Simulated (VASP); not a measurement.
Computed with HSE06 screened hybrid, VASP's PBE PAW potentials (set 64) (plane waves; VASP).

VASP input:

### INCAR
```
! general
SYSTEM   = Zn37O36
PREC     = Normal
ENCUT    = 400
LREAL    = Auto
LASPH    = .TRUE.
ISYM     = 0

! electronic loop
EDIFF    = 1E-5
NELM     = 50
NELMIN   = 4
ALGO     = Normal
LMAXMIX  = 4

! smearing
ISMEAR   = 0
SIGMA    = 0.05

! functional
GGA      = PE
LHFCALC  = .TRUE.
AEXX     = 0.25
HFSCREEN = 0.2
PRECFOCK = Fast

! ions
ISIF     = 0

! output
LWAVE    = .FALSE.
LCHARG   = .FALSE.
```

POSCAR:
```
Zn37O36
1
    4.9323206973    -8.5430314063     0.0000000000
    4.9323206973     8.5430314063     0.0000000000
    0.0000000000     0.0000000000    10.5847754337
Zn O
37 36
Direct
  0.2216526392   0.1101719386   0.2498422227
  0.1094732770   0.2212114804   0.0050934256
  0.2133346384   0.0926673592   0.7652822061
  0.0898786756   0.2118665884   0.4821980909
  0.2215713687   0.4447587726   0.2496810605
  0.1089751582   0.5574772119   0.0056702576
  0.2131066515   0.4532837659   0.7652849807
  0.1101602191   0.5560742365   0.4995032587
  0.2234716762   0.7783809960   0.2513431009
  0.1089471999   0.8845297538   0.0057416549
  0.2219371736   0.7773877529   0.7511965750
  0.1103117584   0.8877865884   0.4995637182
  0.5583914375   0.1082271342   0.2429643455
  0.4452622042   0.2210695975   0.0052693746
  0.5560655795   0.1104181231   0.7501206172
  0.4549462915   0.2108146387   0.4814913208
  0.5559234790   0.4446366979   0.2498821249
  0.4451832548   0.5571284204   0.0052294189
  0.5737030278   0.4531892217   0.7654984471
  0.4543198928   0.5767725591   0.4820463870
  0.5581991242   0.7830682970   0.2432685295
  0.4436387590   0.8882838337   0.9964164533
  0.5558709006   0.7780003915   0.7499921779
  0.4424582536   0.8876577786   0.5018956012
  0.8836359709   0.1083997461   0.2432824711
  0.7783480280   0.2229538376   0.9964146386
  0.8885358060   0.1105508714   0.7498948455
  0.7788114385   0.2239176440   0.5018891585
  0.8880061159   0.4430554488   0.2514655549
  0.7817365757   0.5574805594   0.0059453657
  0.8889095851   0.4444610177   0.7511826308
  0.7777395123   0.5555753054   0.4996034159
  0.8880058425   0.7783665832   0.2514589056
  0.7781177547   0.8885033758   0.9964798733
  0.8888880944   0.7773097916   0.7514444586
  0.7786909710   0.8878061376   0.5019565048
  0.3340288146   0.3329110132   0.6061213766
  0.2243682291   0.1154962205   0.4437662367
  0.1102109109   0.2216851911   0.1945010889
  0.2217106268   0.1098173124   0.9482899754
  0.1194263818   0.2262640878   0.6876465508
  0.2239303473   0.4423456019   0.4434215628
  0.1107209937   0.5556639696   0.1939083387
  0.2216284212   0.4448246186   0.9483211793
  0.1096092380   0.5566475915   0.6885195490
  0.2226454376   0.7780795899   0.4406459584
  0.1108044287   0.8885048414   0.1939826580
  0.2207714567   0.7769284653   0.9395225240
  0.1095299028   0.8858059480   0.6886032905
  0.5617748586   0.1046880153   0.4332961255
  0.4448023391   0.2215119776   0.1947278483
  0.5545691508   0.1120299904   0.9378284415
  0.4407841433   0.2255837668   0.6878300454
  0.5499601348   0.4414713960   0.4439138309
  0.4447100187   0.5563956510   0.1946145541
  0.5563864642   0.4446746739   0.9485327160
  0.4401660128   0.5471941610   0.6877710432
  0.5616038159   0.7896473351   0.4335696721
  0.4425193126   0.8878122978   0.1851134963
  0.5543906400   0.7753401600   0.9376751328
  0.4442484347   0.8884053034   0.6900027742
  0.8769517816   0.1049085176   0.4335513948
  0.7788181821   0.2239960954   0.1851587324
  0.8912449120   0.1121796731   0.9376125500
  0.7780634422   0.2221669387   0.6900078423
  0.8880193603   0.4436947459   0.4407609844
  0.7776449684   0.5555315150   0.1941513904
  0.8895095018   0.4458381099   0.9395692023
  0.7802737655   0.5566728927   0.6886375017
  0.8883078880   0.7776091702   0.4407000695
  0.7785879474   0.8880256729   0.1851561105
  0.8894517954   0.7768609515   0.9397369798
  0.7778246052   0.8885540808   0.6900800995
```

File KPOINTS:
```
Automatic mesh
0
Gamma
1 1 1
0 0 0
```

POTCAR, in this order: Zn O (PBE.64 set). Program: vasp_gam. Read from the step before: WAVECAR.

The resulting files:

### OSZICAR
```
       N       E                     dE             d eps       ncg     rms          rms(c)
DAV:   1    -0.409008155819E+03   -0.40901E+03   -0.23903E+01   963   0.433E+01    0.104E+01
DAV:   2    -0.408842075927E+03    0.16608E+00   -0.12226E+01   972   0.145E+01    0.355E+00
DAV:   3    -0.408872918929E+03   -0.30843E-01   -0.98758E-01  1026   0.443E+00    0.198E+00
DAV:   4    -0.408878552712E+03   -0.56338E-02   -0.16716E-01   891   0.102E+00    0.111E+00
DAV:   5    -0.408873876318E+03    0.46764E-02   -0.69083E-03  1026   0.442E-01    0.663E-01
DAV:   6    -0.408871883113E+03    0.19932E-02   -0.14920E-03  1035   0.174E-01    0.396E-01
DAV:   7    -0.408871348861E+03    0.53425E-03   -0.99811E-04   909   0.777E-02    0.239E-01
DAV:   8    -0.408871158140E+03    0.19072E-03   -0.13298E-04   837   0.356E-02    0.138E-01
DAV:   9    -0.408871086307E+03    0.71832E-04   -0.42396E-05   720   0.242E-02    0.815E-02
DAV:  10    -0.408871059026E+03    0.27282E-04   -0.19783E-05   504   0.173E-02    0.487E-02
DAV:  11    -0.408871047531E+03    0.11494E-04   -0.10096E-05   450   0.163E-02    0.296E-02
DAV:  12    -0.408871042161E+03    0.53706E-05   -0.68374E-06   450   0.145E-02
   1 F= -.40887104E+03 E0= -.40887104E+03  d E =-.829070E-14
```

**OUTCAR**
```
------------------------ aborting loop because EDIFF is reached ----------------------------------------
  volume of cell :      892.02
      direct lattice vectors                 reciprocal lattice vectors
     4.932320697 -8.543031406  0.000000000     0.101372159 -0.058527234  0.000000000
     4.932320697  8.543031406  0.000000000     0.101372159  0.058527234  0.000000000
     0.000000000  0.000000000 10.584775434     0.000000000  0.000000000  0.094475316
  FREE ENERGIE OF THE ION-ELECTRON SYSTEM (eV)
  ---------------------------------------------------
  free  energy   TOTEN  =      -408.8710421609 eV

  energy  without entropy=     -408.8710421609  energy(sigma->0) =     -408.87104216

  exchange ACFDT corr.  =         0.00000000  see jH, gK, PRB 81, 115126
```
(Selected blocks of OUTCAR.)

The supercell is sampled at Γ alone, which is coarse: total energies, pressure and levels can be off, energies of defects by several tenths of an eV.

The cell is a supercell with a defect, built from ZnO (wurtzite): Zn_i. The cell's shape comes from a PBE relaxation. The run is not spin-polarised, so no state with unpaired spins was tried.
